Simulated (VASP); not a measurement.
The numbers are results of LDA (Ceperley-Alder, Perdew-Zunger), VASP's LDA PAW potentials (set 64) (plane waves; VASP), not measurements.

VASP input:

### KPOINTS
```
Automatic mesh
0
Gamma
5 5 3
0 0 0
```

INCAR:
```
! general
SYSTEM =Zr2SN2
PREC   =Accurate
ENCUT  =400
LREAL  =.False.
LASPH  =.True.

! electronic loop
EDIFF  =1E-6
NELM   =100
ALGO   =Normal
LMAXMIX=4

! smearing
ISMEAR =0
SIGMA  =0.01

! ions
ISIF   =2

! output
LWAVE  =.False.
LCHARG =.False.
```

### POSCAR
```
Zr2SN2
12.6616980
  0.2811214578   0.0000000000   0.0000000000
 -0.1405607684   0.2434582629   0.0000000000
  0.0000000000   0.0000000000   0.5000000000
Zr S N
2 1 2
Direct
  0.6666670000   0.3333330000   0.2958400000
  0.3333330000   0.6666670000   0.7041600000
  0.0000000000   0.0000000000   0.0000000000
  0.3333330000   0.6666670000   0.3656700000
  0.6666670000   0.3333330000   0.6343300000
```

POTCAR, in this order: Zr_sv S N (LDA.64 set). Program: vasp_std.

Output of the run:

OSZICAR:
```
       N       E                     dE             d eps       ncg     rms          rms(c)
DAV:   1     0.294232029536E+03    0.29423E+03   -0.18852E+04   576   0.134E+03
DAV:   2    -0.355654561928E+02   -0.32980E+03   -0.32542E+03   736   0.391E+02
DAV:   3    -0.599620817681E+02   -0.24397E+02   -0.24357E+02  1008   0.939E+01
DAV:   4    -0.607469311453E+02   -0.78485E+00   -0.78451E+00   776   0.161E+01
DAV:   5    -0.607836666694E+02   -0.36736E-01   -0.36735E-01   888   0.254E+00    0.377E+01
DAV:   6    -0.509071881989E+02    0.98765E+01   -0.65426E+01   616   0.460E+01    0.153E+01
DAV:   7    -0.508430087676E+02    0.64179E-01   -0.50560E+00   832   0.131E+01    0.871E+00
DAV:   8    -0.508262772321E+02    0.16732E-01   -0.61589E-01   728   0.481E+00    0.161E+00
DAV:   9    -0.508037941867E+02    0.22483E-01   -0.19781E-01   792   0.218E+00    0.725E-01
DAV:  10    -0.508037875546E+02    0.66321E-05   -0.27582E-02   720   0.107E+00    0.261E-01
DAV:  11    -0.508035406222E+02    0.24693E-03   -0.42986E-03   736   0.372E-01    0.117E-01
DAV:  12    -0.508034477057E+02    0.92917E-04   -0.11324E-03   904   0.202E-01    0.535E-02
DAV:  13    -0.508034422888E+02    0.54169E-05   -0.73704E-05   752   0.583E-02    0.125E-02
DAV:  14    -0.508034411568E+02    0.11319E-05   -0.96948E-06   624   0.191E-02    0.523E-03
DAV:  15    -0.508034412419E+02   -0.85092E-07   -0.14045E-06   480   0.806E-03
   1 F= -.50803441E+02 E0= -.50803441E+02  d E =-.102565E-45
```

File OUTCAR:
```
------------------------ aborting loop because EDIFF is reached ----------------------------------------
  FORCE on cell =-STRESS in cart. coord.  units (eV):
  Direction    XX          YY          ZZ          XY          YZ          ZX
  --------------------------------------------------------------------------------------
  Total        0.0290159      0.0290159     -0.3742851     -0.0000000      0.0000000      0.0000000
  in kB        0.6692409      0.6692405     -8.6327423     -0.0000001      0.0000000      0.0000000
  external PRESSURE =      -2.4314203 kB  Pullay stress =       0.0000000 kB
  volume of cell :       69.46
      direct lattice vectors                 reciprocal lattice vectors
     3.559475000  0.000000000  0.000000000     0.280940307  0.162201048  0.000000000
    -1.779738000  3.082595000  0.000000000     0.000000000  0.324402005  0.000000000
     0.000000000  0.000000000  6.330849000     0.000000000  0.000000000  0.157956697
 POSITION                                       TOTAL-FORCE (eV/Angst)
 -----------------------------------------------------------------------------------
      1.77974      1.02753      1.87292        -0.000000      0.000000     -0.323114
     -0.00000      2.05506      4.45793         0.000000     -0.000000      0.323114
      0.00000      0.00000      0.00000         0.000000      0.000000      0.000000
     -0.00000      2.05506      2.31500         0.000000     -0.000000     -0.067858
      1.77974      1.02753      4.01585        -0.000000      0.000000      0.067858
 -----------------------------------------------------------------------------------
    total drift:                                0.000000     -0.000000      0.000000
  FREE ENERGIE OF THE ION-ELECTRON SYSTEM (eV)
  ---------------------------------------------------
  free  energy   TOTEN  =       -50.8034412419 eV

  energy  without entropy=      -50.8034412419  energy(sigma->0) =      -50.80344124
```
(Selected blocks of OUTCAR.)

At this cut-off the stress carries a Pulay error, which pulls relaxed volumes low.

The structure comes from a computed database's Zr2SN2 entry (P-3m1); how it stands against other phases isn't given here. The cell was not relaxed at this level, and its volume differs by -5.9 % from the start's.
